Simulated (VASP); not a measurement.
VASP runs on Pb (fcc) share one base input (PBE GGA, plane waves, VASP's PBE PAW potentials (set 64)) and change the settings named in each case.

**POSCAR**
```
Pb
3.5106150
  0.0000000000   0.7044560568   0.7097474374
  0.7055572884   0.0000000000   0.7097474374
  0.7055572884   0.7044560568   0.0000000000
Pb
1
Cartesian
  0.0000000000   0.0000000000   0.0000000000
```

### KPOINTS
```
Automatic mesh
0
Gamma
11 11 11
0 0 0
```

**INCAR**
```
ALGO = Normal
EDIFF = 1E-6
ENCUT = 400
GGA = PE
ISIF = 2
ISMEAR = 1
LASPH = .True.
LCHARG = .False.
LMAXMIX = 4
LREAL = .False.
LWAVE = .False.
NELM = 100
PREC = Accurate
SIGMA = 0.1
SYSTEM = Pb
```

POTCAR, in this order: Pb_d (PBE.64 set). Program: vasp_std.

The input is changed, and against the base run the energy per atom (σ→0) goes up by 0.001 eV/atom; the pressure falls by 0.20 GPa. Which change was made?
A) ENCUT = 500
B) ENCUT = 475
C) ENCUT = 375
D) ENCUT = 350

C, ENCUT = 375

The compound is Pb in the fcc structure. The cell was not relaxed at this level, and its lattice is slightly strained from cubic to orthorhombic (Fmmm).
